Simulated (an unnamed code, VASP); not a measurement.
# B3H136C12N3O50F12 in two plane-wave programs

Wanted: the spread between two codes on one cell, functional and k mesh. The cell is taken from a series of runs on this material, whose earlier steps may have relaxed, scaled, displaced or heated it; both programs get it as it stands.

Main program and level: unnamed code; plane waves, with VASP 6.6.1 beside it; PBE with D3(BJ).

### Step 1. The starting structure

The cell holds 216 atoms: 12 C, 3 N, 136 H, 3 B, 12 F and 50 O. Its edges and angles: a = 12.933 Å, b = 12.933 Å, c = 12.933 Å, α = 90.0°, β = 90.0°, γ = 90.0°.

### Step 2. VASP: single point, PBE with D3(BJ)

With cell and atoms fixed, the geometry can't cause a difference; cores, projectors, grids and the points listed under the comparison can.

Lines of VASP's logs that name or quote its potential files are left out.

Input file INCAR:

```
SYSTEM = B3H136C12N3O50F12
PREC = Accurate
ENCUT = 600
EDIFF = 1E-06
NELM = 120
ISMEAR = 0
SIGMA = 0.01
LREAL = Auto
ALGO = Normal
GGA = PE
IVDW = 12
NBANDS = 447
LORBIT = 11
LWAVE = .FALSE.
LCHARG = .FALSE.
ISIF = 2
LASPH = .TRUE.
GGA_COMPAT = .FALSE.
EFERMI = MIDGAP
```

Input file POSCAR:

```
B3H136C12N3O50F12
1.0
   12.9333800000      0.0000000000      0.0000000000
    0.0000000000     12.9333800000      0.0000000000
    0.0000000000      0.0000000000     12.9333800000
C N H B F O
12 3 136 3 12 50
Direct
    0.4170200000      0.1710000000      0.8591100000
    0.3714100000      0.1560600000      0.6703700000
    0.4125800000      0.3190700000      0.7399200000
    0.5502400000      0.1950800000      0.7276600000
    0.7971100000      0.4026400000      0.6755600000
    0.9694800000      0.4434400000      0.6434300000
    0.8606600000      0.4320400000      0.4967100000
    0.8323200000      0.5735000000      0.6191600000
    0.0095500000      0.6832200000      0.0694800000
    0.1808600000      0.7517100000      0.0449200000
    0.0534600000      0.8529300000      0.1390200000
    0.1306900000      0.6934300000      0.2114400000
    0.4376900000      0.2062800000      0.7498500000
    0.8632500000      0.4652900000      0.6067400000
    0.0934000000      0.7472800000      0.1163500000
    0.4637700000      0.2117600000      0.9168200000
    0.4312800000      0.0846100000      0.8669200000
    0.3377200000      0.1864800000      0.8730200000
    0.3863100000      0.1793000000      0.5977400000
    0.3763200000      0.0690200000      0.6730000000
    0.2914200000      0.1781200000      0.6799300000
    0.4758700000      0.3585900000      0.7870800000
    0.4058700000      0.3412600000      0.6586500000
    0.3386100000      0.3341700000      0.7699500000
    0.5991200000      0.2343700000      0.7871000000
    0.5657400000      0.2205000000      0.6447900000
    0.5604400000      0.1098000000      0.7303200000
    0.8112000000      0.3213400000      0.6588200000
    0.7203900000      0.4092900000      0.6443500000
    0.8008300000      0.4322000000      0.7546600000
[... 180 atom lines left out ...]
    0.4628000000      0.0191100000      0.0891800000
    0.8169700000      0.8409700000      0.9750200000
    0.1687400000      0.4488200000      0.8052700000
    0.8630600000      0.5499400000      0.9284700000
    0.6409200000      0.9540700000      0.9274300000
    0.7970600000      0.0502600000      0.6956900000
```

Input file KPOINTS:

```
Automatic mesh
0
Gamma
1 1 1
0 0 0
```

Potentials, in the order of the species: C, N, H, B, F and O (PBE family, release 64).

Started as:

```console
> export OMP_NUM_THREADS=3
> mpirun -np 1 vasp_gam
```

Numbers of over 12 decimals in the logs are rounded to 6 here.

Output:

```text
[banner, memory and clock lines left out]
running    1 mpi-ranks, on    1 nodes
[...]
Offloading initialized ...    1 GPUs detected
[...]
LDA part: xc-table for (Slater+PW92), standard interpolation
 POSCAR, INCAR and KPOINTS ok, starting setup
[...]
entering main loop
       N       E                     dE             d eps       ncg     rms          rms(c)
DAV:   1     0.501554310109E+04    0.50155E+04   -0.34997E+05   934   0.139E+03
DAV:   2    -0.632049601831E+03   -0.56476E+04   -0.53725E+04  1109   0.325E+02
DAV:   3    -0.116882864195E+04   -0.53678E+03   -0.53250E+03  1100   0.102E+02
DAV:   4    -0.117854505042E+04   -0.97164E+01   -0.96858E+01  1084   0.152E+01
[...]
DAV:  18    -0.107918959822E+04    0.71649E-05   -0.70640E-05  1100   0.193E-02    0.726E-03
DAV:  19    -0.107918959560E+04    0.26190E-05   -0.51287E-06  1068   0.717E-03    0.447E-03
DAV:  20    -0.107918959478E+04    0.82357E-06   -0.26991E-06   932   0.406E-03
   1 F= -.10872077E+04 E0= -.10872077E+04  d E =0.000000E+00
```

OUTCAR, selected parts (step 2):

```text
  FREE ENERGIE OF THE ION-ELECTRON SYSTEM (eV)
  ---------------------------------------------------
  free  energy   TOTEN  =     -1087.2077166609 eV

  energy  without entropy=    -1087.2077166609  energy(sigma->0) =    -1087.20771666
```

The run ends at a pressure of -1.50 GPa, with forces up to 4.5 eV/Å.

### Step 3. The unnamed code: single point, PBE with D3(BJ)

The unnamed code runs on its default PAW (the set named soft_2) files.

The same cell, functional and mesh now go to the unnamed code, which takes its cutoff from its data sets.

Input file input.yaml:

```yaml
crystal:
  lattice:
    - [12.93338, 0.0, 0.0]
    - [0.0, 12.93338, 0.0]
    - [0.0, 0.0, 12.93338]
  atoms:
    - { symbol: C, position: [0.41702, 0.171, 0.85911] }
    - { symbol: "N", position: [0.43769, 0.20628, 0.74985] }
    - { symbol: C, position: [0.37141, 0.15606, 0.67037] }
    - { symbol: C, position: [0.41258, 0.31907, 0.73992] }
    - { symbol: C, position: [0.55024, 0.19508, 0.72766] }
    - { symbol: H, position: [0.46377, 0.21176, 0.91682] }
    - { symbol: H, position: [0.43128, 0.08461, 0.86692] }
    - { symbol: H, position: [0.33772, 0.18648, 0.87302] }
    - { symbol: H, position: [0.38631, 0.1793, 0.59774] }
    - { symbol: H, position: [0.37632, 0.06902, 0.673] }
    - { symbol: H, position: [0.29142, 0.17812, 0.67993] }
    - { symbol: H, position: [0.47587, 0.35859, 0.78708] }
    - { symbol: H, position: [0.40587, 0.34126, 0.65865] }
    - { symbol: H, position: [0.33861, 0.33417, 0.76995] }
    - { symbol: H, position: [0.59912, 0.23437, 0.7871] }
    - { symbol: H, position: [0.56574, 0.2205, 0.64479] }
    - { symbol: H, position: [0.56044, 0.1098, 0.73032] }
    - { symbol: C, position: [0.79711, 0.40264, 0.67556] }
    - { symbol: "N", position: [0.86325, 0.46529, 0.60674] }
    - { symbol: C, position: [0.96948, 0.44344, 0.64343] }
    - { symbol: C, position: [0.86066, 0.43204, 0.49671] }
    - { symbol: C, position: [0.83232, 0.5735, 0.61916] }
    - { symbol: H, position: [0.8112, 0.32134, 0.65882] }
    - { symbol: H, position: [0.72039, 0.40929, 0.64435] }
    - { symbol: H, position: [0.80083, 0.4322, 0.75466] }
    - { symbol: H, position: [0.9972, 0.36873, 0.60919] }
    - { symbol: H, position: [0.01342, 0.5184, 0.62344] }
    - { symbol: H, position: [0.97344, 0.44017, 0.72757] }
    - { symbol: H, position: [0.86688, 0.34342, 0.49228] }
    - { symbol: H, position: [0.7924, 0.45524, 0.45837] }
    - { symbol: H, position: [0.92984, 0.46557, 0.46654] }
    - { symbol: H, position: [0.88223, 0.62092, 0.56932] }
    - { symbol: H, position: [0.83775, 0.58304, 0.70438] }
    - { symbol: H, position: [0.75299, 0.58081, 0.59961] }
    - { symbol: C, position: [0.00955, 0.68322, 0.06948] }
    - { symbol: "N", position: [0.0934, 0.74728, 0.11635] }
    - { symbol: C, position: [0.18086, 0.75171, 0.04492] }
    - { symbol: C, position: [0.05346, 0.85293, 0.13902] }
    - { symbol: C, position: [0.13069, 0.69343, 0.21144] }
    - { symbol: H, position: [0.0278, 0.60581, 0.06057] }
    - { symbol: H, position: [0.98902, 0.71733, 0.99751] }
    - { symbol: H, position: [0.94142, 0.69551, 0.11991] }
    - { symbol: H, position: [0.19931, 0.67119, 0.02616] }
    - { symbol: H, position: [0.15017, 0.78604, 0.97821] }
    - { symbol: H, position: [0.23954, 0.80045, 0.07622] }
[... 6 lines left out ...]
    - { symbol: B, position: [0.40194, 0.54351, 0.17531] }
    - { symbol: F, position: [0.344, 0.46018, 0.12726] }
    - { symbol: F, position: [0.37558, 0.63878, 0.14113] }
    - { symbol: F, position: [0.50168, 0.4989, 0.17561] }
    - { symbol: F, position: [0.37246, 0.55123, 0.28103] }
    - { symbol: B, position: [0.76423, 0.77454, 0.35856] }
    - { symbol: F, position: [0.66803, 0.72152, 0.3766] }
    - { symbol: F, position: [0.80788, 0.80017, 0.4559] }
    - { symbol: F, position: [0.72965, 0.8553, 0.28758] }
    - { symbol: F, position: [0.82322, 0.70706, 0.3032] }
    - { symbol: B, position: [0.59966, 0.55056, 0.8364] }
    - { symbol: F, position: [0.67015, 0.62975, 0.83384] }
    - { symbol: F, position: [0.64959, 0.45301, 0.84343] }
    - { symbol: F, position: [0.53971, 0.53491, 0.74543] }
    - { symbol: F, position: [0.5281, 0.56857, 0.91792] }
    - { symbol: O, position: [0.86561, 0.03176, 0.23129] }
[... 2 lines left out ...]
    - { symbol: O, position: [0.258, 0.85879, 0.37946] }
[... 2 lines left out ...]
    - { symbol: O, position: [0.26639, 0.07759, 0.46294] }
[... 2 lines left out ...]
    - { symbol: O, position: [0.41765, 0.10344, 0.3156] }
[... 2 lines left out ...]
    - { symbol: O, position: [0.34269, 0.46949, 0.92331] }
[... 2 lines left out ...]
    - { symbol: O, position: [0.47134, 0.7457, 0.43249] }
[... 2 lines left out ...]
    - { symbol: O, position: [0.94036, 0.36443, 0.03197] }
[... 2 lines left out ...]
    - { symbol: O, position: [0.0445, 0.60447, 0.44933] }
[... 2 lines left out ...]
    - { symbol: O, position: [0.12858, 0.23355, 0.52056] }
[... 2 lines left out ...]
    - { symbol: O, position: [0.1994, 0.89, 0.76185] }
[... 2 lines left out ...]
    - { symbol: O, position: [0.39002, 0.63955, 0.57873] }
[... 2 lines left out ...]
    - { symbol: O, position: [0.41554, 0.31555, 0.32284] }
[... 2 lines left out ...]
    - { symbol: O, position: [0.53148, 0.88589, 0.76404] }
[... 2 lines left out ...]
    - { symbol: O, position: [0.90489, 0.02416, 0.43] }
[... 2 lines left out ...]
    - { symbol: O, position: [0.54698, 0.34274, 0.04363] }
[... 2 lines left out ...]
    - { symbol: O, position: [0.61655, 0.30217, 0.46881] }
[... 2 lines left out ...]
    - { symbol: O, position: [0.91169, 0.86708, 0.63221] }
[... 2 lines left out ...]
    - { symbol: O, position: [0.91318, 0.15019, 0.06095] }
[... 2 lines left out ...]
    - { symbol: O, position: [0.04977, 0.33312, 0.34787] }
[... 2 lines left out ...]
    - { symbol: O, position: [0.213, 0.50189, 0.37913] }
[... 2 lines left out ...]
    - { symbol: O, position: [0.6171, 0.05428, 0.2503] }
[... 2 lines left out ...]
    - { symbol: O, position: [0.94129, 0.17048, 0.59459] }
[... 2 lines left out ...]
    - { symbol: O, position: [0.99482, 0.88189, 0.84243] }
[... 2 lines left out ...]
    - { symbol: O, position: [0.07959, 0.29546, 0.9054] }
[... 2 lines left out ...]
    - { symbol: O, position: [0.60914, 0.73959, 0.02373] }
[... 2 lines left out ...]
    - { symbol: O, position: [0.36892, 0.76742, 0.75036] }
[... 2 lines left out ...]
    - { symbol: O, position: [0.03489, 0.82606, 0.4466] }
[... 2 lines left out ...]
    - { symbol: O, position: [0.03106, 0.6429, 0.82167] }
[... 2 lines left out ...]
    - { symbol: O, position: [0.09409, 0.98759, 0.61686] }
[... 2 lines left out ...]
    - { symbol: O, position: [0.74116, 0.78169, 0.6941] }
[... 38 lines left out ...]
    - { symbol: O, position: [0.09003, 0.09871, 0.79982] }
[... 2 lines left out ...]
    - { symbol: O, position: [0.27175, 0.2694, 0.12669] }
[... 2 lines left out ...]
    - { symbol: O, position: [0.4628, 0.01911, 0.08918] }
[... 2 lines left out ...]
    - { symbol: O, position: [0.81697, 0.84097, 0.97502] }
[... 2 lines left out ...]
    - { symbol: O, position: [0.16874, 0.44882, 0.80527] }
    - { symbol: H, position: [0.23099, 0.46657, 0.84756] }
    - { symbol: H, position: [0.18924, 0.44146, 0.73108] }
    - { symbol: O, position: [0.86306, 0.54994, 0.92847] }
    - { symbol: H, position: [0.9221, 0.58253, 0.89066] }
    - { symbol: H, position: [0.79894, 0.59158, 0.91693] }
    - { symbol: O, position: [0.64092, 0.95407, 0.92743] }
    - { symbol: H, position: [0.59015, 0.98602, 0.97622] }
    - { symbol: H, position: [0.60287, 0.91873, 0.87014] }
    - { symbol: O, position: [0.79706, 0.05026, 0.69569] }
    - { symbol: H, position: [0.80118, 0.98469, 0.65493] }
    - { symbol: H, position: [0.85391, 0.09786, 0.67376] }
kpoints:
  mp_grid: { grid: [1, 1, 1] }
hamiltonian:
  xc: pbe
  dispersion: d3bj
scf:
  occupations: { method: fixed }
output:
  forces: true
  stress: true
  populations: intrinsic
  dos:
    method: { smearing: { sigma: 0.08 } }
    de: 0.1
    projected: { site_lists: { B: [B], C: [C], F: [F], H: [H], "N": ["N"] } }
  eigenvalues: true
  write_density: true
  write_potential: true
  volumetric_format: npy
  elf: true
```

Started as:

```console
> dft run input.yaml --threads 8 --pin off --max-ram 15872MiB --backend cpu --events-out ev --progress --plain --runs-dir out
```

Output:

```text
Engine: dft, x86_64-unknown-linux-gnu
Pseudopotentials: kind: paw
Pseudopotential: C, paw, valence charge 4, recommended cutoff 420 eV (normal), C.paw
Pseudopotential: N, paw, valence charge 5, recommended cutoff 420 eV (normal), N.paw
Pseudopotential: H, paw, valence charge 1, recommended cutoff 420 eV (normal), H.paw
Pseudopotential: B, paw, valence charge 3, recommended cutoff 420 eV (normal), B.paw
Pseudopotential: F, paw, valence charge 7, recommended cutoff 420 eV (normal), F.paw
Pseudopotential: O, paw, valence charge 6, recommended cutoff 420 eV (normal), O.paw
Functional definition: PBE
  parameter kappa = 0.804
  parameter beta = 0.066725
  exchange = pbe_x(kappa = kappa, mu = beta*pi^2/3)
  correlation = pbe_c(beta = beta)
Crystal: 216 atoms, lattice volume = 2163.396 Å³
Basis set: ecut = 420 eV, 42379 PW (Γ), exchange–correlation on 180×180×180 points (8 copies of the dense FFT grid, shifted against one another)
Bands: 512, of which v1, the nominal top of the filled ones, is band 296 counted from 1 (295 counted from 0)
Symmetry: 1 space group operations
Space group: P1 (ITA 1), of the structure as read, at distance tolerance 1.3e-4 Å
k-points: 1
Non-local potential: C, projectors of the file, l = 0: 2, l = 1: 2, l = 2: 1
Non-local potential: N, projectors of the file, l = 0: 2, l = 1: 2, l = 2: 1
Non-local potential: H, projectors of the file, l = 0: 2, l = 1: 1
Non-local potential: B, projectors of the file, l = 0: 2, l = 1: 2, l = 2: 1
Non-local potential: F, projectors of the file, l = 0: 2, l = 1: 2, l = 2: 1
Non-local potential: O, projectors of the file, l = 0: 2, l = 1: 2, l = 2: 1
PAW form: soft (Blöchl's): semilocal exchange-correlation on the pseudo side does not see the compensation charge
PAW one-centre angular grid: C, 110 points (default); XC on 64 Gauss nodes
PAW one-centre angular grid: N, 110 points (default); XC on 64 Gauss nodes
PAW one-centre angular grid: H, 110 points (default); XC on 64 Gauss nodes
PAW one-centre angular grid: B, 110 points (default); XC on 64 Gauss nodes
PAW one-centre angular grid: F, 110 points (default); XC on 64 Gauss nodes
PAW one-centre angular grid: O, 110 points (default); XC on 64 Gauss nodes
Initial density: superposition of atomic densities (neutral atoms: chi_scale 0, normalization atom), corrected by the library's trained network
Initial wavefunctions: pseudopotential atomic-orbital guess
Functional: x = pbe(κ = 0.804, μ = 0.219515), c = pbe(β = 0.066725)
SCF iter   1: F=—  HF=-44905.568054 eV  |F-HF|=—  |Δ(HF+E_count)|=         —  Δρ=3.81e-3  dr2=3.21e-1  ethr=1.77e-3  ⟨swp⟩=5.0  Hψ=1755  notcnv=0  defer=214
preconditioner: auto → Resta (q_TF=auto, 2.198 Å⁻¹)  ε∞=2.2  [insulator: Δε(μ)=4.300 eV  Ē_g=17.181 eV  n_scr=388 (ndim 8)  ℏωp=19.1 eV  f_vac=0.262  ε∞_Penn≈2.2]
SCF iter   2: F=—  HF=-44905.472251 eV  |F-HF|=—  |Δ(HF+E_count)|=   9.58e-2  Δρ=1.59e-3  dr2=5.78e-2  ethr=5.43e-5  ⟨swp⟩=2.0  Hψ=875  notcnv=0  defer=214
SCF iter   3: F=—  HF=-44905.449186 eV  |F-HF|=—  |Δ(HF+E_count)|=   2.31e-2  Δρ=6.75e-4  dr2=1.45e-2  ethr=9.77e-6  ⟨swp⟩=3.0  Hψ=590  notcnv=0  defer=214
SCF iter   4: F=—  HF=-44905.446056 eV  |F-HF|=—  |Δ(HF+E_count)|=   3.13e-3  Δρ=2.19e-4  dr2=1.22e-3  ethr=2.45e-6  ⟨swp⟩=3.0  Hψ=590  notcnv=0  defer=214
SCF iter   5: F=—  HF=-44905.445956 eV  |F-HF|=—  |Δ(HF+E_count)|=   1.00e-4  Δρ=1.05e-4  dr2=2.10e-4  ethr=2.06e-7  ⟨swp⟩=2.0  Hψ=585  notcnv=0  defer=214
SCF iter   6: F=—  HF=-44905.445967 eV  |F-HF|=—  |Δ(HF+E_count)|=   1.09e-5  Δρ=3.77e-5  dr2=2.61e-5  ethr=3.54e-8  ⟨swp⟩=2.0  Hψ=587  notcnv=0  defer=211
SCF iter   7: F=—  HF=-44905.446665 eV  |F-HF|=—  |Δ(HF+E_count)|=   6.98e-4  Δρ=1.06e-5  dr2=2.00e-6  ethr=4.41e-9  ⟨swp⟩=2.0  Hψ=796  notcnv=0  defer=210
SCF iter   8: F=—  HF=-44905.446666 eV  |F-HF|=—  |Δ(HF+E_count)|=   1.22e-6  Δρ=4.15e-6  dr2=3.08e-7  ethr=3.37e-10  ⟨swp⟩=2.0  Hψ=585  notcnv=0  defer=210
SCF iter   9: F=-44905.446666 eV  HF=-44905.446666 eV  |F-HF|=1.58e-8  |Δ(HF+E_count)|=   4.51e-8  Δρ=1.75e-6  dr2=5.23e-8  ethr=1.69e-11  ⟨swp⟩=21.0  Hψ=4938  notcnv=0
SCF 1 converged in 9 iterations: F = -44905.446666 eV  dr2 = 5.23e-8
  greatest PAW one-centre occupation: 0.931 electrons in one spin orbital (limit 2), on the F atom at site 53 (counted from 0), in its partial waves of l = 0
[...]
--- intrinsic populations: 216 sites ---
  site symbol       q [e]
     0      C      4.4304
     1      N      4.8829
     2      C      4.4608
     3      C      4.4118
     4      C      4.3923
     5      H      0.7969
     6      H      0.7992
     7      H      0.7767
     8      H      0.7646
     9      H      0.7936
    10      H      0.7812
    11      H      0.8174
    12      H      0.7894
    13      H      0.7913
    14      H      0.7957
    15      H      0.8247
    16      H      0.7915
    17      C      4.4340
    18      N      4.8755
    19      C      4.3935
    20      C      4.4238
    21      C      4.4158
    22      H      0.7862
    23      H      0.8042
[...]
208      H      0.6244
   209      H      0.6152
   210      O      6.7618
   211      H      0.6240
   212      H      0.6245
   213      O      6.7737
   214      H      0.6223
   215      H      0.6174
  spilling = -0.000000 (of n_electrons = 592.000000)
```

Run time: 11 s. Hardware: 8 threads of Intel Xeon 6975P-C (Granite Rapids), shared host; peak memory 3.3 GiB.

In the SCF lines HF is the Harris–Foulkes energy and dr2 the Hartree energy of the density residual, in eV; the loop may stop once dr2 is under the threshold and the program's other checks hold. Hψ counts applications of the Hamiltonian.

### Step 4. Comparison

Known differences besides the potentials themselves: fixed occupations in the unnamed code, narrow Gaussian smearing in VASP; the cutoff is 420 eV in the unnamed code and 600 eV in VASP (PREC = Accurate, projectors in real space). Total energies have different zeros and are not compared.

The two programs side by side:

| quantity | unnamed code | VASP | difference |
| --- | --- | --- | --- |
| pressure (GPa) | -1.41 | -1.50 | +0.09 |
| gap on the k mesh (eV) | 4.092 | 4.076 | +0.016 |

Forces on 10 of the 216 atoms, those with the largest forces and the largest differences (eV/Å; atoms numbered as in POSCAR):

| atom | unnamed code x, y, z | VASP x, y, z |
| --- | --- | --- |
| C2 | -0.959, -3.156, 3.019 | -0.963, -3.159, 2.991 |
| C6 | 1.817, 1.832, -0.276 | 1.844, 1.824, -0.268 |
| C9 | -1.652, 2.641, 1.254 | -1.661, 2.617, 1.240 |
| C11 | 2.676, 1.364, -1.535 | 2.660, 1.379, -1.519 |
| H19 | 1.491, 1.240, -3.333 | 1.488, 1.237, -3.334 |
| H46 | -2.045, -0.047, 1.756 | -2.047, -0.045, 1.759 |
| B153 | -2.440, 0.515, 0.421 | -2.440, 0.586, 0.451 |
| F156 | 0.772, 0.527, -1.792 | 0.723, 0.730, -1.860 |
| F162 | 1.756, -0.648, -0.523 | 1.862, -0.789, -0.632 |
| F163 | 0.545, 0.464, -0.222 | 0.678, 0.616, -0.229 |

The forces differ by 43 meV/Å r.m.s., which is 6.1 % of the r.m.s. force of 0.702 eV/Å (both taken over all components). A gap on the mesh is an upper bound, since the band edges may lie between its points.

### Step 5. Outcome

| Quantity | Value |
| --- | --- |
| r.m.s. force difference (single point, PBE with D3(BJ)) | 6.1 % of the r.m.s. force |

The r.m.s. force difference is 6.1 % of the r.m.s. force (single point, PBE with D3(BJ)), beyond the 3 % picked in this series as the mark of a large difference. What causes the difference of the single point, PBE with D3(BJ) pair stays open here. How closely two codes agree says nothing of how well the functional describes the real material.

[Lines on the potential files, build, host, timing and source positions are cut from VASP's logs without a mark.]

[Logs are printed without paths, hosts, clocks, repeated set-up lines and the standing remarks that a program may print on its own settings, such as how far it seeks lower states.]

[Hosts, paths, dates, database ids (printed as entryN), source tags and the programs' standing remarks are cut or masked in the printed files.]

[VASP runs that did not converge can be left out without a line of their own.]
